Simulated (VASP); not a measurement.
These are r2SCAN meta-GGA, VASP's PBE PAW potentials (set 64) (plane waves; VASP 6.6.1) values and carry that method's errors.

The input files of a VASP run:

KPOINTS:
```
Regular mesh
0
gamma
  14 14 14
```

### INCAR
```
SYSTEM = Pd
PREC = Accurate; ENCUT = 480; LREAL = F
LASPH = T
EDIFF = 1E-7; NELM = 100; ALGO = Normal
LMAXMIX = 4; LMIXTAU = T
ISMEAR = 1; SIGMA = 0.1
METAGGA = R2SCAN
ISIF = 2
LWAVE = F; LCHARG = F
```

File POSCAR:
```
Pd
1
   -0.0000000000     1.9557442252     1.9557442252
    1.9557442252     0.0000000000     1.9557442252
    1.9557442252     1.9557442252    -0.0000000000
Pd
1
Direct
  0.0000000000   0.0000000000   0.0000000000
```

POTCAR, in this order: Pd (PBE.64 set). Program: vasp_std.

Output of the run:

**OUTCAR**
```
 ion  position               nearest neighbor table
   1  0.000  0.000  0.000-
  LATTYP: Found a face centered cubic cell.
 ALAT       =     3.9114884504
 Subroutine PRICEL returns:
 Original cell was already a primitive cell.
 Subroutine GETGRP returns: Found 48 space group operations
The static configuration has the point symmetry O_h .
The dynamic configuration has the point symmetry O_h .
 Subroutine INISYM returns: Found 48 space group operations
 Subroutine IBZKPT returns following result:
 Found    104 irreducible k-points:

 Following reciprocal coordinates:
            Coordinates               Weight
  0.000000  0.000000  0.000000      1.000000
  0.071429  0.000000  0.000000      8.000000
  0.142857  0.000000  0.000000      8.000000
  0.214286  0.000000  0.000000      8.000000
  0.285714  0.000000  0.000000      8.000000
  0.357143  0.000000  0.000000      8.000000
  0.428571  0.000000  0.000000      8.000000
  0.500000  0.000000  0.000000      4.000000
  0.071429  0.071429  0.000000      6.000000
  0.142857  0.071429  0.000000     24.000000
...
```

**OSZICAR**
```
       N       E                     dE             d eps       ncg     rms          rms(c)
DAV:   1     0.172545274196E+02    0.17255E+02   -0.51497E+03  1888   0.101E+03
DAV:   2    -0.257366211890E+02   -0.42991E+02   -0.42076E+02  1957   0.194E+02
DAV:   3    -0.260640728095E+02   -0.32745E+00   -0.32420E+00  2347   0.201E+01
DAV:   4    -0.260657057232E+02   -0.16329E-02   -0.16328E-02  2464   0.121E+00
DAV:   5    -0.260657210112E+02   -0.15288E-04   -0.15288E-04  2377   0.862E-02    0.850E+00
DAV:   6    -0.227348961567E+02    0.33308E+01   -0.69713E+00  1934   0.249E+01    0.414E+00
DAV:   7    -0.229343669736E+02   -0.19947E+00   -0.85198E-01  2043   0.652E+00    0.247E+00
DAV:   8    -0.229298453655E+02    0.45216E-02   -0.24258E-02  1959   0.124E+00    0.296E-01
DAV:   9    -0.229355274563E+02   -0.56821E-02   -0.64049E-03  2198   0.705E-01    0.119E-01
DAV:  10    -0.229355892889E+02   -0.61833E-04   -0.89222E-04  2398   0.276E-01    0.446E-02
DAV:  11    -0.229357048959E+02   -0.11561E-03   -0.43621E-04  2467   0.147E-01    0.496E-02
DAV:  12    -0.229356780357E+02    0.26860E-04   -0.71880E-05  1976   0.856E-02    0.195E-02
DAV:  13    -0.229357142977E+02   -0.36262E-04   -0.48554E-05  1994   0.527E-02    0.248E-03
DAV:  14    -0.229357133248E+02    0.97293E-06   -0.34089E-06  2091   0.131E-02    0.123E-03
DAV:  15    -0.229357149330E+02   -0.16082E-05   -0.20736E-07  2090   0.446E-03    0.117E-03
DAV:  16    -0.229357125065E+02    0.24265E-05   -0.93771E-08  1933   0.409E-03    0.194E-04
DAV:  17    -0.229357130032E+02   -0.49674E-06   -0.13368E-09  1079   0.499E-04    0.152E-04
DAV:  18    -0.229357126887E+02    0.31456E-06   -0.26416E-09  1034   0.531E-04    0.341E-05
DAV:  19    -0.229357128081E+02   -0.11940E-06   -0.53761E-10  1026   0.311E-04    0.884E-06
DAV:  20    -0.229357127957E+02    0.12307E-07   -0.56937E-11  1026   0.597E-05
   1 F= -.22935713E+02 E0= -.22935276E+02  d E =-.131168E-02
```

### OUTCAR
```
------------------------ aborting loop because EDIFF is reached ----------------------------------------
  FORCE on cell =-STRESS in cart. coord.  units (eV):
  Direction    XX          YY          ZZ          XY          YZ          ZX
  --------------------------------------------------------------------------------------
  Total        0.0425595      0.0425595      0.0425595      0.0000000      0.0000000     -0.0000000
  in kB        4.5576523      4.5576523      4.5576523      0.0000000      0.0000000     -0.0000000
  external PRESSURE =       4.5576523 kB  Pullay stress =       0.0000000 kB
  volume of cell :       14.96
      direct lattice vectors                 reciprocal lattice vectors
     0.000000000  1.955744225  1.955744225    -0.255657153  0.255657153  0.255657153
     1.955744225  0.000000000  1.955744225     0.255657153 -0.255657153  0.255657153
     1.955744225  1.955744225  0.000000000     0.255657153  0.255657153 -0.255657153
 POSITION                                       TOTAL-FORCE (eV/Angst)
 -----------------------------------------------------------------------------------
      0.00000      0.00000      0.00000        -0.000000      0.000000      0.000000
 -----------------------------------------------------------------------------------
    total drift:                                0.000000      0.000000      0.000000
  FREE ENERGIE OF THE ION-ELECTRON SYSTEM (eV)
  ---------------------------------------------------
  free  energy   TOTEN  =       -22.9357127957 eV

  energy  without entropy=      -22.9344011150  energy(sigma->0) =      -22.93527557
```
(Selected blocks of OUTCAR.)

The compound is Pd in the fcc structure. The cell was held fixed in this run and is not at its equilibrium volume for these settings: the positive pressure left in the output means that it would expand if relaxed. The run is without spin polarisation, so a magnetic state was not tested.
